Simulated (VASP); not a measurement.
# VCo (Fm-3m) in VASP: elastic constants with r2SCAN

Aim: the elastic constants of VCo with r2SCAN.

Everything below comes from runs of VASP 6.6.1. Logs are shortened: lines on timing, memory, paths and dates and some standing lists are left out, and cuts for length are marked.

### 1 The crystal as given

The structure is cubic, space group Fm-3m (No. 225). Conventional cell: a = 4.347 Å, b = 4.347 Å, c = 4.347 Å, α = 90.00°, β = 90.00°, γ = 90.00°. V (site symmetry m-3m) is surrounded by 6 Co at 2.17 Å. Co (site symmetry m-3m) has 6 V at 2.17 Å as nearest neighbours.

The cell was built by a generator and needn't be a form met in nature.

### 2 Elastic constants, r2SCAN, collinear spin, ferromagnetic start

POSCAR reads:

```
VCo
1.0
    0.0000000000      2.1732971200      2.1732971200
    2.1732971200      0.0000000000      2.1732971200
    2.1732971200      2.1732971200      0.0000000000
V Co
1 1
Direct
    0.0000000000      0.0000000000      0.0000000000
    0.5000000000      0.5000000000      0.5000000000
```

INCAR.step1 reads:

```
PREC = Accurate
ENCUT = 600
EDIFF = 1E-8
ISMEAR = 1
SIGMA = 0.1
LREAL = False
LASPH = True
NELM = 100
ALGO = Normal
ISIF = 3
LWAVE = False
LCHARG = False
ISPIN = 2
MAGMOM = 2 2
LORBIT = 11
LMAXMIX = 4
METAGGA = R2SCAN
LMIXTAU = True
IBRION = 2
NSW = 40
EDIFFG = -0.002
```

INCAR.step2 reads:

```
PREC = Accurate
ENCUT = 600
EDIFF = 1E-8
ISMEAR = 1
SIGMA = 0.1
LREAL = False
LASPH = True
NELM = 100
ALGO = Normal
ISIF = 3
LWAVE = False
LCHARG = False
ISPIN = 2
MAGMOM = 2 2
LORBIT = 11
LMAXMIX = 4
METAGGA = R2SCAN
LMIXTAU = True
IBRION = 6
NFREE = 2
POTIM = 0.015
NSW = 1
```

KPOINTS reads:

```
Automatic mesh
0
Gamma
  6 6 6
```

Potentials or basis: VASP PAW PBE potentials, release 64 (V_sv, Co).

The run is started by

```bash
cat potpaw_PBE.64/V_sv/POTCAR potpaw_PBE.64/Co/POTCAR > POTCAR
cp INCAR.step1 INCAR
mpirun -np 1 vasp_std > vasp.out
cp CONTCAR POSCAR
cp INCAR.step2 INCAR
mpirun -np 1 vasp_std > vasp.out
```

OUTCAR:

```text
PREC = Accurate
   ENCUT = 600
   EDIFF = 1E-8
   ISMEAR = 1
   LREAL = False
   LASPH = True
   NELM = 100
   ISIF = 3
   ISPIN = 2
   LORBIT = 11
   METAGGA = R2SCAN
   IBRION = 6
   NFREE = 2
   POTIM = 0.015
   NSW = 1

 ion  position               nearest neighbor table
   1  0.000  0.000  0.000-   2 2.33   2 2.33   2 2.33   2 2.33   2 2.33   2 2.33
   2  0.500  0.500  0.500-   1 2.33   1 2.33   1 2.33   1 2.33   1 2.33   1 2.33

  LATTYP: Found a face centered cubic cell.
 ALAT       =     4.6538964047

  Lattice vectors:

 A1 = (   0.0000000000,   2.3269482023,   2.3269482023)
 A2 = (   2.3269482023,   0.0000000000,   2.3269482023)
 A3 = (   2.3269482023,   2.3269482023,   0.0000000000)

Analysis of symmetry for initial positions (statically):
=====================================================================
 Subroutine PRICEL returns:
 Original cell was already a primitive cell.

 Routine SETGRP: Setting up the symmetry group for a
 face centered cubic supercell.

 Subroutine GETGRP returns: Found 48 space group operations
 (whereof 48 operations were pure point group operations)
 out of a pool of 48 trial point group operations.

The static configuration has the point symmetry O_h .

Analysis of symmetry for dynamics (positions and initial velocities):
=====================================================================
 Subroutine PRICEL returns:
 Original cell was already a primitive cell.

 Routine SETGRP: Setting up the symmetry group for a
 face centered cubic supercell.

 Subroutine GETGRP returns: Found 48 space group operations
 (whereof 48 operations were pure point group operations)
 out of a pool of 48 trial point group operations.

The dynamic configuration has the point symmetry O_h .

Analysis of structural, dynamic, and magnetic symmetry:
=====================================================================
 Subroutine PRICEL returns:
 Original cell was already a primitive cell.

 Routine SETGRP: Setting up the symmetry group for a
[... 1332 lines left out ...]

 spin component 1

 k-point     1 :       0.0000    0.0000    0.0000
  band No.  band energies     occupation
      1     -57.1386      1.00000
      2     -29.8239      1.00000
      3     -29.8238      1.00000
      4     -29.8231      1.00000
      5       1.6228      1.00000
      6       6.0469      1.00000
[... 984 lines left out ...]
  FREE ENERGIE OF THE ION-ELECTRON SYSTEM (eV)
  ---------------------------------------------------
  free  energy   TOTEN  =       -26.2823741202 eV

  energy  without entropy=      -26.2814805238  energy(sigma->0) =      -26.28207625

 INTERNAL STRAIN TENSORS FROM STRAINED CELLS
 ============================================

 INTERNAL STRAIN TENSOR FOR ION    1 for displacements in x,y,z  (eV/Angst):
          X           Y           Z          XY          YZ          ZX
  --------------------------------------------------------------------------------
  x    -0.00000     0.00000    -0.00000     0.00000    -0.00000    -0.00000
  y    -0.00000    -0.00000    -0.00000    -0.00000     0.00000     0.00000
  z     0.00000    -0.00000     0.00000     0.00000    -0.00000     0.00000

 INTERNAL STRAIN TENSORS FROM DISPLACED ATOMS
 ============================================

 INTERNAL STRAIN TENSOR FOR ION    1 for displacements in x,y,z  (eV/Angst):
          X           Y           Z          XY          YZ          ZX
  --------------------------------------------------------------------------------
  x     0.00000     0.00000     0.00000     0.00000     0.00000     0.00000
  y     0.00000     0.00000     0.00000     0.00000     0.00000     0.00000
  z     0.00000     0.00000     0.00000     0.00000     0.00000     0.00000

 INTERNAL STRAIN TENSOR FOR ION    2 for displacements in x,y,z  (eV/Angst):
          X           Y           Z          XY          YZ          ZX
  --------------------------------------------------------------------------------
  x     0.00000     0.00000     0.00000     0.00000     0.00000     0.00000
  y     0.00000     0.00000     0.00000     0.00000     0.00000     0.00000
  z     0.00000     0.00000     0.00000     0.00000     0.00000     0.00000

 Eigenvectors and eigenvalues of the dynamical matrix
 ----------------------------------------------------

   1 f  =    3.569047 THz    22.424983 2PiTHz  119.050590 cm-1    14.760385 meV
             X         Y         Z           dx          dy          dz
      0.000000  0.000000  0.000000    -0.725389    0.000000    0.000000
      2.326948  2.326948  2.326948     0.688339    0.000000    0.000000
[... 21 lines left out ...]
   6 f/i=    0.036404 THz     0.228736 2PiTHz    1.214323 cm-1     0.150557 meV
             X         Y         Z           dx          dy          dz
      0.000000  0.000000  0.000000     0.000000    0.518007    0.453299
      2.326948  2.326948  2.326948     0.000000    0.545888    0.477698

--------------------------------------------------------------------------------------------------------

 ELASTIC MODULI CONTR FROM IONIC RELAXATION (kBar)
 Direction    XX          YY          ZZ          XY          YZ          ZX
 --------------------------------------------------------------------------------
 XX           0.0000      0.0000      0.0000      0.0000      0.0000      0.0000
 YY           0.0000      0.0000      0.0000      0.0000      0.0000      0.0000
 ZZ           0.0000      0.0000      0.0000      0.0000      0.0000      0.0000
 XY           0.0000      0.0000      0.0000      0.0000      0.0000      0.0000
 YZ           0.0000      0.0000      0.0000      0.0000      0.0000      0.0000
 ZX           0.0000      0.0000      0.0000      0.0000      0.0000      0.0000
 --------------------------------------------------------------------------------

 TOTAL ELASTIC MODULI (kBar)
 Direction    XX          YY          ZZ          XY          YZ          ZX
 --------------------------------------------------------------------------------
 XX        3686.8877   1103.1360   1103.1360     -0.0000     -0.0000      0.0000
 YY        1103.1360   3686.8877   1103.1360      0.0000     -0.0000      0.0000
 ZZ        1103.1360   1103.1360   3686.8877     -0.0000     -0.0000      0.0000
 XY          -0.0000      0.0000     -0.0000   -538.8119      0.0000      0.0000
 YZ          -0.0000     -0.0000     -0.0000      0.0000   -538.8119      0.0000
 ZX           0.0000      0.0000      0.0000      0.0000      0.0000   -538.8119
 --------------------------------------------------------------------------------

 total charge

# of ion       s       p       d       tot
------------------------------------------
    1        2.328   6.209   3.088  11.625
    2        0.626   0.496   7.480   8.602
--------------------------------------------------
tot          2.954   6.704  10.569  20.227

 magnetization (x)

# of ion       s       p       d       tot
------------------------------------------
    1        0.000   0.000   0.000   0.000
    2       -0.000   0.000   0.000   0.000
--------------------------------------------------
tot         -0.000   0.000   0.000   0.000
```

Run time: 31 min. Hardware: 1 thread of Intel Xeon 6975P-C (Granite Rapids), shared host; peak memory 0.28 GiB.

What came out:

```
Relaxed volume                                          : 12.60 Å³/atom
Relaxed cell                                            : a = 3.291 Å, b = 3.291 Å, c = 3.291 Å, α = 60.00°, β = 60.00°, γ = 60.00°
Space group after relaxing (to 0.05 Å)                  : Fm-3m (No. 225)
Net moment                                              : 0.00 μB per cell
Valence electrons inside the program's atomic spheres   : V 11.62; Co 8.60
Elastic constants C11, C12, C44                         : 369, 110, -54 GPa
Voigt bulk modulus                                      : 196 GPa
Highest phonon frequency at Γ, LO-TO splitting left out : 119 cm⁻¹
```

The path:
| step | energy change (eV) | largest force (eV/Å) | pressure (GPa) | volume (Å³) |
| --- | --- | --- | --- | --- |
| 1 | 0.0000 | 0.0000 | 62.64 | 20.53 |
| 2 | 0.5294 | 0.0000 | -31.91 | 34.91 |
| 3 | -0.7567 | 0.0000 | -3.26 | 25.64 |
| 4 | -0.7610 | 0.0000 | -0.80 | 25.30 |
| 5 | -0.7612 | 0.0000 | 0.00 | 25.20 |

Final structure:
```
V Co
1.0
     0.00000    2.32695    2.32695
     2.32695    0.00000    2.32695
     2.32695    2.32695    0.00000
V Co
1 1
Direct
  0.00000 0.00000 0.00000
  0.50000 0.50000 0.50000
```

Phonon frequencies in cm⁻¹ (negative: imaginary):
```tsv
q point	frequencies
(0.000, 0.000, 0.000)	-1 -1 -1 119 119 119
```

Elastic tensor in Voigt notation (GPa, in the Cartesian axes of the cell as first typed):
```
369 110 110   0   0   0
110 369 110   0   0   0
110 110 369   0   0   0
  0   0   0 -54   0   0
  0   0   0   0 -54   0
  0   0   0   0   0 -54
```

Clamped-ion elastic tensor (GPa):
```
369 110 110   0   0   0
110 369 110   0   0   0
110 110 369   0   0   0
  0   0   0 -54   0   0
  0   0   0   0 -54   0
  0   0   0   0   0 -54
```

Caveat: the k mesh is coarse (spacing up to 0.42 Å⁻¹), so the values aren't converged; the starting moments collapsed, and a magnetic state may lie lower; the volume moved by over 15 % at a fixed basis, so the end points are rough; the elastic tensor has a negative eigenvalue, so either the cell is unstable as it stands or the mesh is too thin; the PAW data sets were made with another functional, which shifts forces and pressure a little.
